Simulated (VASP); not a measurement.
Calculation: revPBE GGA, VASP's PBE PAW potentials (set 64) (plane waves; VASP).

The input files of a VASP run:

### INCAR
```
ALGO = Normal
EDIFF = 1E-7
ENCUT = 520
GGA = RE
ICHARG = 11
ISMEAR = 0
LASPH = .TRUE.
LCHARG = .FALSE.
LMAXMIX = 4
LORBIT = 11
LREAL = .FALSE.
LWAVE = .FALSE.
NELM = 100
PREC = Accurate
SIGMA = 0.05
SYSTEM = Ge
```

POSCAR:
```
Ge
1
    0.0000000000     2.8979731255     2.8979731255
    2.8979731255     0.0000000000     2.8979731255
    2.8979731255     2.8979731255     0.0000000000
Ge
2
Direct
  0.0000000000   0.0000000000   0.0000000000
  0.2500000000   0.2500000000   0.2500000000
```

KPOINTS:
```
k-points along high-symmetry lines
15
Line-mode
Reciprocal
  0.000000   0.000000   0.000000 ! GAMMA
  0.500000   0.000000   0.500000 ! X

  0.500000   0.000000   0.500000 ! X
  0.625000   0.250000   0.625000 ! U

  0.375000   0.375000   0.750000 ! K
  0.000000   0.000000   0.000000 ! GAMMA

  0.000000   0.000000   0.000000 ! GAMMA
  0.500000   0.500000   0.500000 ! L

  0.500000   0.500000   0.500000 ! L
  0.500000   0.250000   0.750000 ! W

  0.500000   0.250000   0.750000 ! W
  0.500000   0.000000   0.500000 ! X
```

POTCAR, in this order: Ge_d (PBE.64 set). Program: vasp_std. Read from the step before: CHGCAR.

What VASP printed:

File OSZICAR:
```
       N       E                     dE             d eps       ncg     rms          rms(c)
DAV:   1     0.163119139261E+03    0.16312E+03   -0.15590E+04  3280   0.415E+03
DAV:   2     0.142450962072E+02   -0.14887E+03   -0.14659E+03  3272   0.527E+02
DAV:   3    -0.607591028443E+01   -0.20321E+02   -0.20023E+02  3518   0.146E+02
DAV:   4    -0.675497571989E+01   -0.67907E+00   -0.67367E+00  3668   0.300E+01
DAV:   5    -0.676782433353E+01   -0.12849E-01   -0.12830E-01  3624   0.417E+00
DAV:   6    -0.676821419702E+01   -0.38986E-03   -0.38984E-03  3624   0.656E-01
DAV:   7    -0.676823334455E+01   -0.19148E-04   -0.19148E-04  4056   0.134E-01
DAV:   8    -0.676823396559E+01   -0.62104E-06   -0.62034E-06  3624   0.203E-02
DAV:   9    -0.676823400029E+01   -0.34695E-07   -0.35231E-07  2984   0.434E-03
   1 F= -.67682340E+01 E0= -.67662531E+01  d E =-.396182E-02
```

### OUTCAR
```
 val. band max:        4.3931519937   @ k =   0.0000   0.0000   0.0000

 cond. band min:       4.4303883452   @ k =   0.5000   0.5000   0.5000



 k-point     1 :       0.0000    0.0000    0.0000
  band No.  band energies     occupation
      1     -20.3530      2.00000
      2     -20.3530      2.00000
      3     -20.3530      2.00000
      4     -20.3226      2.00000
      5     -20.3226      2.00000
      6     -20.1485      2.00000
      7     -20.1485      2.00000
      8     -20.1485      2.00000
      9     -20.1409      2.00000
     10     -20.1409      2.00000
     11      -7.8236      2.00000
     12       3.8661      2.00000
     13       4.3931      1.28313
     14       4.3932      1.28285
     15       4.3932      1.28284
     16       6.9219      0.00000
     17       6.9219      0.00000
     18       6.9219      0.00000

 k-point     2 :       0.0357    0.0000    0.0357
  band No.  band energies     occupation
      1     -20.3539      2.00000
      2     -20.3534      2.00000
      3     -20.3534      2.00000
      4     -20.3219      2.00000
      5     -20.3206      2.00000
      6     -20.1535      2.00000
      7     -20.1478      2.00000
      8     -20.1478      2.00000
      9     -20.1414      2.00000
     10     -20.1372      2.00000
     11      -7.8041      2.00000
     12       3.4291      2.00000
     13       4.3023      1.99664
     14       4.3023      1.99664
     15       4.8239      0.00000
     16       6.8599      0.00000
     17       7.0378      0.00000
     18       7.0378      0.00000

 k-point     3 :       0.0714    0.0000    0.0714
  band No.  band energies     occupation
      1     -20.3558      2.00000
      2     -20.3547      2.00000
      3     -20.3547      2.00000
      4     -20.3202      2.00000
      5     -20.3153      2.00000
      6     -20.1621      2.00000
      7     -20.1460      2.00000
      8     -20.1460      2.00000
      9     -20.1431      2.00000
     10     -20.1325      2.00000
...
```

The density is held fixed in this step, so its total energy and stress have no physical meaning.

The band edges printed at the top of OUTCAR don't give a gap: bands 13 to 15 meet at Γ, where the highest filled and lowest empty bands touch, so the gap is zero at this level and volume, without spin–orbit coupling. Real Ge is a semiconductor.

The compound is Ge in the diamond structure. It was relaxed first, which changed the volume by +7 %.
